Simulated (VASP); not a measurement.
Here is the system:

```
CELL_PARAMETERS angstrom
      2.00672     1.15858     7.45782
     -2.00672     1.15858     7.45782
      0.00000    -2.31716     7.45782
ATOMIC_POSITIONS crystal
  Ba 0.26598 0.26598 0.26598
  Ba 0.73402 0.73402 0.73402
  N  0.00000 0.00000 0.00000
```

All values below come from PBE GGA with D3 dispersion (Becke-Johnson damping), VASP's PBE PAW potentials (set 64) (plane waves; VASP). Settings: 520 eV cut-off, 10×10×10 Γ-centred mesh, tetrahedra with Blöchl corrections, potentials Ba_sv N.

**Question.** Predict the energy per atom (σ→0).

**Answer.** 
* **energy per atom (σ→0)**: -4.656 eV/atom

Total energies compare only between runs with the same potentials, cut-off and functional.

The structure comes from a measured Ba2N entry (R-3m) of the Crystallography Open Database, whose conditions weren't checked. It was relaxed first. The electron count is odd and the run is not spin-polarised, which forces a metal.
